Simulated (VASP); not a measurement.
A convergence study with VASP on NaF (rock salt): a few settings are varied, all else stays as given below, so the limit is that of these other settings. The cell's lengths are 1 % over those of the tabulated start and one atom is moved, so it is off equilibrium.

```
CELL_PARAMETERS angstrom
      0.00000     2.33815     2.33815
      2.33815     0.00000     2.33815
      2.33815     2.33815     0.00000
ATOMIC_POSITIONS crystal
  Na 0.00000 0.00000 0.00000
  F  0.48704 0.51296 0.51296
```

Computed with PBE GGA, VASP's PBE PAW potentials (set 64) (plane waves; VASP). The last row used: LREAL = Auto, 700 eV cut-off, 8×8×8 Γ-centred mesh, Gaussian smearing of 0.050 eV, potentials Na_pv F.

Gaps are read on the run's mesh, which can miss a band edge.

```csv
setting,E (eV/atom),pressure (GPa),gap on the mesh (eV),plane waves
"ENCUT = 400, LREAL = .FALSE., PREC = Normal",-4.2965,-6.30,6.167,481
"ENCUT = 500, LREAL = .FALSE., PREC = Normal",-4.2825,0.55,6.156,660
"ENCUT = 600, LREAL = .FALSE., PREC = Normal",-4.2831,0.62,6.157,877
"ENCUT = 700, LREAL = .FALSE., PREC = Normal",…,…,6.162,1090
"ENCUT = 500, LREAL = .FALSE., PREC = Accurate",-4.2822,0.53,6.155,660
"ENCUT = 600, LREAL = .FALSE., PREC = Accurate",-4.2831,0.62,6.157,877
"ENCUT = 400, LREAL = Auto, PREC = Normal",-4.2967,-6.29,6.167,481
"ENCUT = 500, LREAL = Auto, PREC = Normal",…,0.56,6.155,660
"ENCUT = 600, LREAL = Auto, PREC = Normal",-4.2832,0.65,6.157,877
"ENCUT = 700, LREAL = Auto, PREC = Normal",-4.2841,0.53,6.162,1090
"ENCUT = 400, LREAL = Auto, PREC = Accurate",-4.2932,-6.44,6.169,481
"ENCUT = 500, LREAL = Auto, PREC = Accurate",-4.2826,0.54,6.155,660
"ENCUT = 600, LREAL = Auto, PREC = Accurate",-4.2833,0.61,6.157,877
"ENCUT = 700, LREAL = Auto, PREC = Accurate",-4.2844,0.56,6.161,1090
```

**Question.** Complete the blanks.

**Answer.** 
- ENCUT = 700, LREAL = .FALSE., PREC = Normal, E (eV/atom): -4.2842
- ENCUT = 700, LREAL = .FALSE., PREC = Normal, pressure (GPa): 0.57
- ENCUT = 500, LREAL = Auto, PREC = Normal, E (eV/atom): -4.2823

Left out are rungs that failed or repeat a setting and relaxations that didn't move; long series are thinned to 24 rows.

The compound is NaF in the rock salt structure. The cell was not relaxed at this level, it is distorted from the ideal structure.
